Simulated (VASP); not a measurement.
Write the native input for VASP 6.6.1 that does the following.

```yaml
Task: single point
Functional: PBE
Dispersion: D3(BJ)
Potentials_or_basis: VASP PAW PBE potentials, release 64 (C, Si, N)
Cutoff: 520 eV
k_mesh: 9 × 9 × 1
Occupations: gaussian, width 0.05 eV
Spin: collinear spin, typed start
Starting_moments: "[0.0, 0.0, 3.0] μB"
Dipole_correction: yes
Further_INCAR_settings: ALGO = Normal; EDIFF = 1e-06; NBANDS = 18
```

The structure of SiCN lies in POSCAR:

```
SiCN
1.0
    3.0912139046      0.0000000000      0.0000000000
   -1.5456069523      2.6770697699      0.0000000000
    0.0000000000      0.0000000000     17.0000000000
C Si N
1 1 1
Direct
    0.3333333333      0.6666666667      0.2352941176
    0.6666666667      0.3333333333      0.2352941176
    0.3333333333      0.6666666667      0.4452941176
```

The cell was built by a generator and needn't be a form met in nature.

The cell isn't the ideal one: N at 0/9 of the long diagonal of the hexagonal surface cell, 3.57 Å above the top plane.

The input as run:

INCAR

```
PREC = Accurate ; ENCUT = 520
EDIFF = 1E-6 ; ISMEAR = 0
SIGMA = 0.05 ; LREAL = F
LASPH = T ; NELM = 150
ALGO = Normal ; ISIF = 2
LWAVE = F ; LCHARG = F
ISPIN = 2 ; MAGMOM = 0 0 3
LORBIT = 11 ; LDIPOL = T
IDIPOL = 3 ; DIPOL = 0.5 0.5 0.305
GGA = PE ; IVDW = 12
NBANDS = 18
```

KPOINTS

```
regular mesh
0
Gamma
  9 9 1
```

Potentials or basis: VASP PAW PBE potentials, release 64 (C, Si, N).

Command:

```bash
$ cat potpaw_PBE.64/C/POTCAR potpaw_PBE.64/Si/POTCAR potpaw_PBE.64/N/POTCAR > POTCAR
$ mpirun -np 1 vasp_std > vasp.out
```

Results of the run:

- Largest force: 0.098 eV/Å
- Band gap on the k mesh: 0.10 eV, indirect (least direct gap 0.67 eV)
- Net moment: 2.99 μB per cell
- Site moments: C +0.01; Si +0.00; N +1.95 μB
- Valence electrons inside the program's atomic spheres: C 2.54; Si 1.72; N 3.29
- Dispersion energy per atom: -0.111 eV

It took 2.9 min on 1 thread of AMD EPYC 7R43 64-Core Processor (Zen 3) (shared host), peak memory 0.28 GiB.
